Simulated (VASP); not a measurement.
Calculation: PBE GGA with D3 dispersion (zero damping), VASP's PBE PAW potentials (set 64) (plane waves; VASP 6.6.1).

VASP ran on this input.

**INCAR**
```
LORBIT=11   # lm-projected
ALGO=Normal
NELM=100
LMAXMIX=6
GGA=PE   # PBE
LCHARG=.False.
ISMEAR=0
IVDW=11   # D3, zero damping
SYSTEM=IrO2
LWAVE=.False.
ICHARG=11   # fixed density
ENCUT=520   # plane-wave cut-off (eV)
SIGMA=0.05   # width (eV)
LREAL=.False.
LASPH=.True.
PREC=Accurate
EDIFF=1E-7   # SCF stop (eV)
```

### KPOINTS
```
k-points along high-symmetry lines
10
Line-mode
Reciprocal
  0.000000   0.000000   0.000000 ! GAMMA
  0.000000   0.500000   0.000000 ! X

  0.000000   0.500000   0.000000 ! X
  0.500000   0.500000   0.000000 ! M

  0.500000   0.500000   0.000000 ! M
  0.000000   0.000000   0.000000 ! GAMMA

  0.000000   0.000000   0.000000 ! GAMMA
  0.000000   0.000000   0.500000 ! Z

  0.000000   0.000000   0.500000 ! Z
  0.000000   0.500000   0.500000 ! R

  0.000000   0.500000   0.500000 ! R
  0.500000   0.500000   0.500000 ! A

  0.500000   0.500000   0.500000 ! A
  0.000000   0.000000   0.500000 ! Z

  0.000000   0.500000   0.000000 ! X
  0.000000   0.500000   0.500000 ! R

  0.500000   0.500000   0.000000 ! M
  0.500000   0.500000   0.500000 ! A
```

File POSCAR:
```
IrO2
1
    4.5240546759     0.0000000000     0.0000000000
    0.0000000000     4.5240546759     0.0000000000
    0.0000000000     0.0000000000     3.1810729786
Ir O
2 4
Direct
  0.0000000000   0.0000000000   0.0000000000
  0.5000000000   0.5000000000   0.5000000000
  0.3082785294   0.3082785294   0.0000000000
  0.8082785294   0.1917214706   0.5000000000
  0.1917214706   0.8082785294   0.5000000000
  0.6917214706   0.6917214706   0.0000000000
```

POTCAR, in this order: Ir O (PBE.64 set). Program: vasp_std. Read from the step before: CHGCAR.

Output

**OUTCAR**
```
 ion  position               nearest neighbor table
   1  0.000  0.000  0.000-   3 1.97   6 1.97   5 2.01   4 2.01   4 2.01   5 2.01
   2  0.500  0.500  0.500-   4 1.97   5 1.97   3 2.01   6 2.01   3 2.01   6 2.01
   3  0.308  0.308  0.000-   1 1.97   2 2.01   2 2.01
   4  0.808  0.192  0.500-   2 1.97   1 2.01   1 2.01
   5  0.192  0.808  0.500-   2 1.97   1 2.01   1 2.01
   6  0.692  0.692  0.000-   1 1.97   2 2.01   2 2.01
  LATTYP: Found a simple tetragonal cell.
 ALAT       =     4.5240546759
 C/A-ratio  =     0.7031464486
 Subroutine PRICEL returns:
 Original cell was already a primitive cell.
 Subroutine GETGRP returns: Found 16 space group operations
The static configuration has the point symmetry D_2h.
 The point group associated with its full space group is D_4h.
The dynamic configuration has the point symmetry D_2h.
 Subroutine INISYM returns: Found 16 space group operations
   k-points           NKPTS =     90   k-points in BZ     NKDIM =     90   number of bands    NBANDS=     25
   number of dos      NEDOS =    301   number of ions     NIONS =      6
   total plane-waves  NPLWV =  31104
   dimension x,y,z NGX =    36 NGY =   36 NGZ =   24
   dimension x,y,z NGXF=    72 NGYF=   72 NGZF=   48
   ions per type =               2   4
   PREC   = accura    normal or accurate (medium, high low for compatibility)
   ISTART =      0    job   : 0-new  1-cont  2-samecut
...
```

OSZICAR:
```
       N       E                     dE             d eps       ncg     rms          rms(c)
DAV:   1     0.456190754360E+03    0.45619E+03   -0.21674E+04  4500   0.167E+03
DAV:   2     0.544621036725E+01   -0.45074E+03   -0.44114E+03  4724   0.466E+02
DAV:   3    -0.405641076896E+02   -0.46010E+02   -0.44069E+02  6043   0.148E+02
DAV:   4    -0.423370638020E+02   -0.17730E+01   -0.17485E+01  5441   0.296E+01
DAV:   5    -0.423926888619E+02   -0.55625E-01   -0.55407E-01  6212   0.475E+00
DAV:   6    -0.423937429253E+02   -0.10541E-02   -0.10538E-02  5876   0.609E-01
DAV:   7    -0.423937702771E+02   -0.27352E-04   -0.27350E-04  6445   0.829E-02
DAV:   8    -0.423937707951E+02   -0.51802E-06   -0.51778E-06  5729   0.929E-03
DAV:   9    -0.423937708134E+02   -0.18278E-07   -0.17899E-07  4483   0.140E-03
   1 F= -.43813996E+02 E0= -.43812552E+02  d E =-.288962E-02
```

### OUTCAR
```
 val. band max:        6.0465433170   @ k =   0.3333   0.5000   0.0000

 cond. band min:       6.0639799826   @ k =   0.3889   0.3889   0.5000



 k-point     1 :       0.0000    0.0000    0.0000
  band No.  band energies     occupation
      1     -15.1014      2.00000
      2     -13.9253      2.00000
      3     -12.9036      2.00000
      4     -12.9036      2.00000
      5      -3.7066      2.00000
      6      -3.4607      2.00000
      7      -1.8692      2.00000
      8      -1.8692      2.00000
      9      -1.7448      2.00000
     10       0.8909      2.00000
     11       1.1607      2.00000
     12       1.1607      2.00000
     13       2.4473      2.00000
     14       3.1196      2.00000
     15       3.1196      2.00000
     16       3.3967      2.00000
     17       3.5637      2.00000
     18       3.5637      2.00000
     19       3.6323      2.00000
     20       3.7219      2.00000
     21       3.7817      2.00000
     22       6.6316      0.00000
     23       7.1490      0.00000
     24      10.0086      0.00000
     25      10.0263      0.00000

 k-point     2 :       0.0000    0.0556    0.0000
  band No.  band energies     occupation
      1     -15.0895      2.00000
      2     -13.9235      2.00000
      3     -12.9196      2.00000
      4     -12.9105      2.00000
      5      -3.6753      2.00000
      6      -3.4372      2.00000
      7      -1.8666      2.00000
      8      -1.8650      2.00000
      9      -1.7243      2.00000
     10       0.8779      2.00000
     11       1.1036      2.00000
     12       1.1209      2.00000
     13       2.3742      2.00000
     14       2.9739      2.00000
     15       3.0545      2.00000
     16       3.4484      2.00000
     17       3.5935      2.00000
     18       3.6351      2.00000
     19       3.6982      2.00000
     20       3.7427      2.00000
     21       3.8449      2.00000
     22       6.6871      0.00000
     23       7.1250      0.00000
     24       9.9947      0.00000
...
```

The density is held fixed in this step, so its total energy and stress have no physical meaning. Unless said otherwise, spin-orbit coupling is left out, though it shifts the bands of the heavy elements here.

The compound is IrO2 in the rutile structure. It was relaxed first.
